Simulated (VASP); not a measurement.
A convergence study with VASP on HfN (rock salt): a few settings are varied, all else stays as given below, so the limit is that of these other settings. The cell's lengths are 1 % over those of the tabulated start and one atom is moved, so it is off equilibrium.

```xyz
2
Lattice="0.0000 2.2826 2.2826 2.2826 0.0000 2.2826 2.2826 2.2826 0.0000" Properties=species:S:1:pos:R:3 pbc="T T T"
Hf     0.0000     0.0000     0.0000
N      2.3432     2.2826     2.2826
```

Calculation: PBE GGA, VASP's PBE PAW potentials (set 64) (plane waves; VASP). The last row used: ADDGRID = .TRUE., 600 eV cut-off, 15×15×15 Γ-centred mesh, first-order Methfessel-Paxton smearing of 0.10 eV, potentials Hf_pv N.

```tsv
setting	E (eV/atom)	pressure (GPa)	largest force (eV/Å)	plane waves
ADDGRID = unset, ENCUT = 300, PREC = Low	___	-23.04	___	295
ADDGRID = unset, ENCUT = 300, PREC = Normal	-10.8664	-23.03	0.612	295
ADDGRID = .TRUE., ENCUT = 300, PREC = Normal	-10.8664	-23.04	0.611	295
ADDGRID = .TRUE., ENCUT = 300, PREC = Accurate	-10.8656	-22.92	0.611	295
ADDGRID = unset, ENCUT = 400, PREC = Low	-10.8678	-7.75	0.634	445
ADDGRID = unset, ENCUT = 400, PREC = Normal	-10.8675	-7.75	0.631	445
ADDGRID = .TRUE., ENCUT = 400, PREC = Normal	-10.8675	-7.74	0.631	445
ADDGRID = .TRUE., ENCUT = 400, PREC = Accurate	-10.8665	-7.80	0.631	445
ADDGRID = unset, ENCUT = 500, PREC = Low	___	-4.86	0.633	620
ADDGRID = unset, ENCUT = 500, PREC = Normal	-10.8656	-4.86	0.630	620
ADDGRID = .TRUE., ENCUT = 500, PREC = Normal	-10.8656	-4.85	0.630	620
ADDGRID = .TRUE., ENCUT = 500, PREC = Accurate	-10.8655	-4.86	0.630	620
ADDGRID = unset, ENCUT = 600, PREC = Low	-10.8667	-4.92	0.633	821
ADDGRID = unset, ENCUT = 600, PREC = Normal	-10.8664	-4.91	0.631	821
ADDGRID = .TRUE., ENCUT = 600, PREC = Normal	-10.8664	-4.91	0.631	821
ADDGRID = .TRUE., ENCUT = 600, PREC = Accurate	-10.8664	-4.91	0.631	821
```

Q: Fill in the missing entries.

A: 
- ADDGRID = unset, ENCUT = 300, PREC = Low, E (eV/atom): -10.8666
- ADDGRID = unset, ENCUT = 300, PREC = Low, largest force (eV/Å): 0.614
- ADDGRID = unset, ENCUT = 500, PREC = Low, E (eV/atom): -10.8658

Left out are rungs that failed or repeat a setting and relaxations that didn't move; long series are thinned to 24 rows.

The compound is HfN in the rock salt structure. The cell was not relaxed at this level, it is distorted from the ideal structure. The electron count is odd and the run is not spin-polarised, which forces a metal.
